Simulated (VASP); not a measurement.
A run of VASP 6.6.1 is set up as follows.

Contents of INCAR:

```
ALGO = Fast ; EDIFF = 1E-6
ENCUT = 520 ; GGA = PE
ISIF = 2 ; ISMEAR = -1
LASPH = T ; LCHARG = F
LREAL = F ; LWAVE = F
NBANDS = 51 ; NELM = 100
PREC = Accurate ; SIGMA = 0.1
```

The input KPOINTS:

```
k-points
0
Gamma
  3 2 3
```

Contents of POSCAR:

```
Ba2Bi2I2O3
1.0
    6.1733160000      0.0230080000      0.0508620000
    3.0599910000     -7.3926260000      0.0154950000
   -0.0489450000     -0.0082500000     -6.0242210000
O I Bi Ba
3 2 2 2
Direct
    0.2339717356      0.0110692100     -0.0071888485
    0.7794863996      0.9795791482      0.4948051899
    0.7692919746     -0.0055621784      0.9884817543
    0.7542445967      0.4984714144      0.7445965550
    0.2554343147      0.4838670704      0.2556057323
    0.0520319725      0.8635375595      0.7453257383
    0.9537490028      0.1289438003      0.2226141050
    0.3961914195      0.2002673132      0.7736031314
    0.6115637685      0.7925666156      0.2822169333
```

Potentials or basis: VASP PAW PBE potentials, release 64 (O, I, Bi_d, Ba_sv).

Launch:

```bash
$ cat potpaw_PBE.64/O/POTCAR potpaw_PBE.64/I/POTCAR potpaw_PBE.64/Bi_d/POTCAR potpaw_PBE.64/Ba_sv/POTCAR > POTCAR
$ mpirun -np 1 vasp_std > vasp.out
```

(1) Predict the pressure.

(2) What does it give for the band gap on the k mesh?

## Answers

(1) -0.6 GPa.

(2) 0.82 eV, indirect (least direct gap 0.90 eV).

Caveat: the k mesh is coarse (spacing up to 0.42 Å⁻¹), so the values aren't converged; spin-orbit coupling is left out, which as a rule narrows the gap of such compounds by several tenths of an eV.

Time and hardware: the PBE single point behind this (9 atoms in its input) took 5 min of wall time on one MPI rank of Intel Xeon Platinum 8375C (Ice Lake). The host was shared with other jobs, which can slow a run.
